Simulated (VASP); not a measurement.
Crystal: BaIn2As2.

```xyz
20
Lattice="10.2746 0.0000 0.0000 0.0000 4.3005 0.0000 -1.2938 0.0000 13.2688" Properties=species:S:1:pos:R:3 pbc="T T T"
Ba    0.8914    2.1503   10.4250
Ba    8.0894    2.1503    2.8438
Ba    5.1373    0.0000    0.0000
Ba   -0.6469    0.0000    6.6344
In    1.6475    2.1503    4.4136
In    7.3333    2.1503    8.8552
In    3.9476    2.1503    2.9605
In    5.0333    2.1503   10.3082
In    1.0977    0.0000    0.9122
In    7.8832    0.0000   12.3565
In    3.3233    0.0000    7.4053
In    5.6576    0.0000    5.8635
As    1.7089    2.1503    7.0898
As    7.2720    2.1503    6.1790
As    2.7228    2.1503    0.4949
As    6.2580    2.1503   12.7738
As    0.2353    0.0000    3.4971
As    8.7455    0.0000    9.7717
As    5.5685    0.0000    3.1743
As    3.4123    0.0000   10.0945
```

The cell comes from a database or a generator and needn't be the stable form of this composition.

```yaml
Program: VASP 6.6.1
Task: relaxation of cell and atoms
Functional: PBE
Potentials_or_basis: VASP PAW PBE potentials, release 64 (Ba_sv, In, As)
Cutoff: 300 eV
k_mesh: 2 × 3 × 1
Occupations: gaussian, width 0.03 eV
Spin: no spin polarisation
```

At the start: pressure 2.9 GPa; volume 29.31 Å³/atom.

Where does the relaxation end?

Over 27 steps the energy falls by 20.9 meV/atom and the volume is 31.12 Å³/atom (+6.2 %); space group P2/m (No. 10, to 0.05 Å).

Step by step:
```csv
step,energy change (eV),largest force (eV/Å),pressure (GPa),volume (Å³)
1,0.0000,0.4317,2.91,586.29
2,-0.3278,0.2399,-0.80,632.60
3,-0.3539,0.1942,-0.09,622.01
4,-0.3711,0.1500,-0.04,621.37
5,-0.3829,0.0848,0.06,620.19
6,-0.3913,0.0737,-0.02,621.06
7,-0.3921,0.0688,-0.05,621.44
8,-0.3956,0.0658,0.02,620.44
9,-0.3979,0.0824,0.12,619.00
10,-0.4008,0.0658,0.02,620.44
11,-0.4023,0.0566,-0.12,622.42
12,-0.4044,0.0601,-0.09,622.07
13,-0.4078,0.0714,0.00,621.03
14,-0.4104,0.0521,0.03,620.78
15,-0.4130,0.0458,0.09,620.20
16,-0.4149,0.0441,0.02,621.45
17,-0.4153,0.0539,-0.08,623.25
18,-0.4154,0.0506,-0.05,622.66
19,-0.4163,0.0336,-0.01,622.21
20,-0.4164,0.0258,0.02,621.90
21,-0.4169,0.0170,0.00,622.11
22,-0.4170,0.0248,-0.01,622.27
23,-0.4174,0.0126,0.00,622.23
24,-0.4175,0.0254,0.00,622.18
25,-0.4176,0.0143,0.01,622.08
26,-0.4177,0.0168,0.01,622.01
27,-0.4178,0.0092,-0.01,622.38
```

Final structure:
```
Ba In As
1.0
    10.39413    0.00000    0.00887
     0.00000    4.46019    0.00000
    -1.29685    0.00000   13.42399
Ba In As
4 8 8
Direct
  0.19766 0.50000 0.78063
  0.80234 0.50000 0.21937
  0.50000 0.00000 0.00000
  0.00000 0.00000 0.50000
  0.19321 0.50000 0.32938
  0.80679 0.50000 0.67062
  0.40389 0.50000 0.21996
  0.59611 0.50000 0.78004
  0.11457 0.00000 0.06879
  0.88543 0.00000 0.93121
  0.39248 0.00000 0.55735
  0.60752 0.00000 0.44265
  0.23072 0.50000 0.53353
  0.76928 0.50000 0.46647
  0.26857 0.50000 0.03314
  0.73143 0.50000 0.96686
  0.04344 0.00000 0.26369
  0.95656 0.00000 0.73631
  0.56416 0.00000 0.23889
  0.43584 0.00000 0.76111
```

Caveat: the k mesh is coarse (spacing up to 0.49 Å⁻¹), so the values aren't converged.

Cost: the PBE cell relaxation behind this (20 atoms in its input) took 7 min of wall time on 8 MPI ranks of Intel Xeon Platinum 8259CL (Skylake/Cascade Lake). The command was `mpirun -np 8 vasp_std > vasp.out`. The host was shared with other jobs, which can slow a run.
